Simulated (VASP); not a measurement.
These are LDA (Ceperley-Alder, Perdew-Zunger), VASP's LDA PAW potentials (set 64) (plane waves; VASP) values and carry that method's errors.

VASP input:

POSCAR:
```
ZrSe2
1.0
  1.7986313095  -3.1153210997   0.0000000000
  1.7986313095   3.1153210997   0.0000000000
  0.0000000000   0.0000000000   5.7079194311
Zr Se
1 2
Cartesian
  0.0000000000   0.0000000000   0.0000000000
  1.7986313095   1.0384424434   1.6119875081
  1.7986313095  -1.0384424434   4.0959319230
```

KPOINTS:
```
kpoints
0
gamma
 10 10 6
```

INCAR:
```
SYSTEM = ZrSe2
PREC = Accurate
ENCUT = 500
EDIFF = 1E-6
NELM = 100
ALGO = Normal
LREAL = .FALSE.
LASPH = .TRUE.
ISMEAR = 1
SIGMA = 0.1
LMAXMIX = 4
LWAVE = .FALSE.
LCHARG = .FALSE.
IBRION = 2
ISIF = 3
NSW = 40
EDIFFG = -0.02
PSTRESS = 50
```

POTCAR, in this order: Zr_sv Se (LDA.64 set). Program: vasp_std.

What VASP printed:

**OSZICAR**
```
       N       E                     dE             d eps       ncg     rms          rms(c)
DAV:   1     0.164310544771E+03    0.16431E+03   -0.11902E+04  2304   0.135E+03
DAV:   2    -0.139549784575E+02   -0.17827E+03   -0.17626E+03  3064   0.311E+02
DAV:   3    -0.225986171581E+02   -0.86436E+01   -0.86118E+01  3880   0.624E+01
DAV:   4    -0.228029511048E+02   -0.20433E+00   -0.20433E+00  3064   0.827E+00
DAV:   5    -0.228061999466E+02   -0.32488E-02   -0.32488E-02  3560   0.880E-01    0.164E+01
DAV:   6    -0.216783023572E+02    0.11279E+01   -0.59006E+00  2760   0.130E+01    0.708E+00
DAV:   7    -0.215811604284E+02    0.97142E-01   -0.67801E-01  2640   0.454E+00    0.321E+00
DAV:   8    -0.215707222832E+02    0.10438E-01   -0.11806E-01  3160   0.199E+00    0.572E-01
DAV:   9    -0.215694139837E+02    0.13083E-02   -0.11942E-02  2744   0.874E-01    0.206E-01
DAV:  10    -0.215694920797E+02   -0.78096E-04   -0.10247E-03  3400   0.242E-01    0.758E-02
DAV:  11    -0.215694819103E+02    0.10169E-04   -0.23948E-05  2888   0.341E-02    0.283E-02
DAV:  12    -0.215694816958E+02    0.21453E-06   -0.11369E-05  3032   0.306E-02    0.392E-03
DAV:  13    -0.215694816835E+02    0.12335E-07   -0.48874E-07  1840   0.628E-03
   1 F= -.19573244E+02 E0= -.19573281E+02  d E =-.195732E+02
```

**OUTCAR**
```
------------------------ aborting loop because EDIFF is reached ----------------------------------------
  FORCE on cell =-STRESS in cart. coord.  units (eV):
  Direction    XX          YY          ZZ          XY          YZ          ZX
  --------------------------------------------------------------------------------------
  Total        2.0002714      2.0002718      2.0094118      0.0000000      0.0000000      0.0000000
  in kB       50.1010371     50.1010463     50.3299770      0.0000000      0.0000000      0.0000000
  external PRESSURE =       0.1773534 kB  Pullay stress =      50.0000000 kB
  volume of cell :       63.97
      direct lattice vectors                 reciprocal lattice vectors
     1.798631309 -3.115321100  0.000000000     0.277989156 -0.160497099  0.000000000
     1.798631309  3.115321100  0.000000000     0.277989156  0.160497099  0.000000000
     0.000000000  0.000000000  5.707919431     0.000000000  0.000000000  0.175195185
  FREE ENERGIE OF THE ION-ELECTRON SYSTEM (eV)
  ---------------------------------------------------
  free  energy   TOTEN  =       -21.5694816835 eV

  energy  without entropy=      -21.5695910317  energy(sigma->0) =      -21.56951813
  enthalpy is  TOTEN    =       -19.5732441476 eV   P V=        1.9962375359

 reached required accuracy - stopping structural energy minimisation
```
(Selected blocks of OUTCAR.)

The compound is ZrSe2 in the 1T layered structure. It was relaxed first under an external pressure of 5 GPa.
